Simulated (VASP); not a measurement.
# InCNCl₂: screened Coulomb integrals of an active space by constrained RPA

InCNCl₂, molecule in box, 5 atoms in the cell. PBE, constrained RPA for the effective Coulomb interaction; PAW potentials N_GW, C_GW, In_d_GW, Cl_GW (PBE set).

Room added around the molecule (Å): 8; Target states: HOMO-1 to LUMO+1; Empty bands asked for: 456; Cutoff of the response function (eV): 80.

## Input

INCAR.step1:
```
SYSTEM = InCNCl2
ALGO = Normal
EDIFF = 1E-7
ENCUT = 420
GGA = PE
ISMEAR = -1
LASPH = .True.
LCHARG = .False.
LWAVE = .True.
NELM = 150
PREC = Accurate
SIGMA = 0.02
```

INCAR.step2, as INCAR.step1 but for:
```
- NELM = 150
+ LOPTICS = .True.
+ NBANDS = 474
+ NELM = 40
+ NELMIN = 12
```

INCAR.step3:
```
  ENCUT = 420
  PREC = Accurate
  ISMEAR = -1
  SIGMA = 0.02
  LASPH = True
  GGA = PE
  ALGO = CRPA
  NBANDS = 476
  ENCUTGW = 80
  PRECFOCK = Fast
  LOCALIZED_BASIS = BLOCH
  LWAVE = False
  LCHARG = False
  NCRPA_BANDS = 17 18 19 20
  NTARGET_STATES = 17 18 19 20
```

KPOINTS:
```
k-points
0
Gamma
  1 1 1
```

POSCAR:
```
InCNCl2
1.0
   10.8800000000      0.0000000000      0.0000000000
    0.0000000000     11.8700000000      0.0000000000
    0.0000000000      0.0000000000     11.7500000000
N C In Cl
1 1 1 2
Direct
    0.6322012900      0.3368828900      0.6596978700
    0.5932215100      0.3904128100      0.5862595700
    0.5226057100      0.4870513900      0.4527531900
    0.3677987100      0.4188963800      0.3403021300
    0.5984696700      0.6631171100      0.4158595700
```

Commands (each step's output is kept before the next begins):
```
cat potpaw_PBE.64/N_GW/POTCAR potpaw_PBE.64/C_GW/POTCAR potpaw_PBE.64/In_d_GW/POTCAR potpaw_PBE.64/Cl_GW/POTCAR > POTCAR
cp INCAR.step1 INCAR
mpirun -np 4 vasp_std > vasp.out
cp INCAR.step2 INCAR
mpirun -np 4 vasp_std > vasp.out
cp INCAR.step3 INCAR
mpirun -np 4 vasp_std > vasp.out
```

## Result

- Screened Coulomb integral, mean over all pairs of target states (eV): 5.68
- Bare Coulomb integral, mean over all pairs (eV): 6.84
- Screened exchange between different states, mean (eV): 0.42
- Bare exchange between different states, mean (eV): 0.81

Target levels:

| Band | Energy (eV) | Occupation |
|---|---|---|
| 17 | -7.73 | 1.00 |
| 18 | -7.70 | 1.00 |
| 19 | -2.99 | 0.00 |
| 20 | -2.88 | 0.00 |

Screened density-density integrals (eV):

| Band | 17 | 18 | 19 | 20 |
|---|---|---|---|---|
| 17 | 6.15 | 6.27 | 5.48 | 5.09 |
| 18 | 6.27 | 6.87 | 5.55 | 4.97 |
| 19 | 5.48 | 5.55 | 5.89 | 5.61 |
| 20 | 5.09 | 4.97 | 5.61 | 5.98 |

Screened exchange integrals (eV):

| Band | 17 | 18 | 19 | 20 |
|---|---|---|---|---|
| 17 | 6.15 | 1.61 | 0.20 | 0.06 |
| 18 | 1.61 | 6.87 | 0.18 | 0.03 |
| 19 | 0.20 | 0.18 | 5.89 | 0.47 |
| 20 | 0.06 | 0.03 | 0.47 | 5.98 |

Bare density-density integrals (eV):

| Band | 17 | 18 | 19 | 20 |
|---|---|---|---|---|
| 17 | 7.73 | 8.07 | 6.49 | 5.64 |
| 18 | 8.07 | 9.20 | 6.65 | 5.39 |
| 19 | 6.49 | 6.65 | 7.34 | 6.74 |
| 20 | 5.64 | 5.39 | 6.74 | 7.22 |

Limits: another level lies only 0.11 eV from the targets, so small changes of the settings can swap it in.

VASP 6.6.1 took 150 s on 4 cores (AMD EPYC 9R45 (Zen 5)), a shared host.
